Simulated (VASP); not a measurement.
VASP runs on Au (space group Fm-3m) share one base input (PBE GGA, plane waves, VASP's PBE PAW potentials (set 64)) and change the settings named in each case.

**KPOINTS**
```
Automatic mesh
0
Gamma
9 9 9
0 0 0
```

**POSCAR**
```
Au
1
    0.0000000000     2.0481600000     2.0481600000
    2.0481600000     0.0000000000     2.0481600000
    2.0481600000     2.0481600000     0.0000000000
Au
1
Direct
  0.0000000000   0.0000000000   0.0000000000
```

**INCAR**
```
! general
SYSTEM  = Au
PREC    = Accurate
ENCUT   = 300
LREAL   = .False.   ! projection in real space or not
LASPH   = .True.

! electronic loop
EDIFF   = 1E-6   ! SCF stop (eV)
NELM    = 100   ! most electronic steps
ALGO    = Normal   ! blocked Davidson
LMAXMIX = 6

! smearing
ISMEAR  = -1   ! Fermi-Dirac
SIGMA   = 0.136   ! width (eV)

! functional
GGA     = PE   ! PBE

! ions
ISIF    = 2   ! forces and stress, cell fixed

! output
LWAVE   = .False.
LCHARG  = .False.
```

POTCAR, in this order: Au (PBE.64 set). Program: vasp_std.

```tsv
change	E(σ→0) (eV/atom)	pressure (GPa)	−TS (eV)
base run	-3.2335	6.04	-0.0071
GGA removed, POTCAR Au (LDA.64 set)	-4.4654	(withheld)	-0.0073
GGA_COMPAT = .FALSE., LNONCOLLINEAR = .TRUE., LSORBIT = .TRUE., MAGMOM = 0.0 0.0 0.0, program vasp_ncl	-3.5205	4.90	-0.0091
KPOINTS 5×5×5 Γ-centred mesh	-3.3217	5.11	-0.0190
```

Problem. What belongs in the gap?

Solution. 
- GGA removed, POTCAR Au (LDA.64 set), pressure (GPa): -6.73

Energies of different potentials or functionals have different zeros.  Unless said otherwise, spin-orbit coupling is left out, though it shifts the bands of the heavy elements here. At 300 eV the pressure can carry a Pulay error. The k-mesh is not shown to be converged: from 5×5×5 to 9×9×9, −TS goes from -0.0190 to -0.0071 eV and the pressure from 5.11 to 6.04 GPa, so small differences in either between the other rows may come from the mesh.

Left out are runs that ran out of time, are held back, or changed the cell or the kind of run, fixed moments of cells without a moment, rows past the twelfth, gaps on odd meshes, pressures of charged cells and columns that move by less than the noise.

The structure is a typed Au crystal (Fm-3m). The cell was not relaxed at this level, its lattice was scaled by up to 2.5 %.
